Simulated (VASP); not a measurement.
VASP runs on TePb (space group Fm-3m) share one base input (PBE GGA, plane waves, VASP's PBE PAW potentials (set 64)) and change the settings named in each case.

File KPOINTS:
```
Automatic mesh
0
Gamma
9 9 9
0 0 0
```

### INCAR
```
# general
SYSTEM =TePb
PREC   =Accurate
ENCUT  =300
LREAL  =.FALSE.
LASPH  =.TRUE.   # aspherical one-centre terms

# electronic loop
EDIFF  =1E-6   # SCF stop (eV)
NELM   =100
ALGO   =Normal   # blocked Davidson
LMAXMIX=4   # l cut-off of mixed one-centre charges

# smearing
ISMEAR =0   # Gaussian
SIGMA  =0.01   # width (eV)

# functional
GGA    =PE

# ions
ISIF   =2   # forces and stress, cell fixed

# output
LWAVE  =.FALSE.
LCHARG =.FALSE.
```

POSCAR:
```
TePb
4.6613620
  0.0000000000   0.7071068499   0.7071068499
  0.7071068499   0.0000000000   0.7071068499
  0.7071068499   0.7071068499   0.0000000000
Te Pb
1 1
Cart
  0.0000000000   0.0000000000   0.0000000000
  0.7071068499   0.7071068499   0.7071068499
```

POTCAR, in this order: Te Pb_d (PBE.64 set). Program: vasp_std.

```csv
change,E(σ→0) (eV/atom),pressure (GPa),gap on the mesh (eV)
base run,-3.7604,-0.72,1.00
GGA = PS,-4.1099,-2.93,0.94
"GGA_COMPAT = .FALSE., LNONCOLLINEAR = .TRUE., LSORBIT = .TRUE., MAGMOM = 0.0 0.0 0.0 0.0 0.0 0.0, program vasp_ncl",-4.0249,-0.74,0.32
KPOINTS 2×2×2 Γ-centred mesh,-3.0108,5.37,0.69
```
 PbTe's band edges lie at L, which the 9×9×9 Γ-centred mesh misses and the 2×2×2 one contains. The gaps on the 9×9×9 mesh are therefore too wide, and the smaller gap on the 2×2×2 mesh comes largely from sampling L, though its density, energy and pressure are far from converged. Energies of different potentials or functionals have different zeros. At this cut-off the stress carries a Pulay error, which pulls relaxed volumes low.

The structure comes from a computed database's TePb entry; how it stands against other phases isn't given here. The cell was not relaxed at this level, and it may have been scaled.
